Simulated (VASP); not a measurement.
A periodic (001) film of BAs (zinc blende) under biaxial in-plane strain, normal axis and ions relaxed with LDA. Gaps from LDA in VASP (PAW), over mesh and path in the film cell's folded zone.

```csv
strain (%),gap (eV)
-1,0.982
+0,1.078
+1,0.872
```

### Question
Take the slope on the side of compression and predict the gap at -3 %.

### Answer
The slope is 0.096 eV per cent, which gives 1.078 + (0.096)(-3) = 0.79 eV. The run gave 0.71 eV, -0.08 eV from the line, so the dependence isn't linear over this range; another valley or band may have taken over.

Runs of the series that failed, ran out of time, didn't relax or are held back are left out.

The compound is BAs in the zinc blende structure.
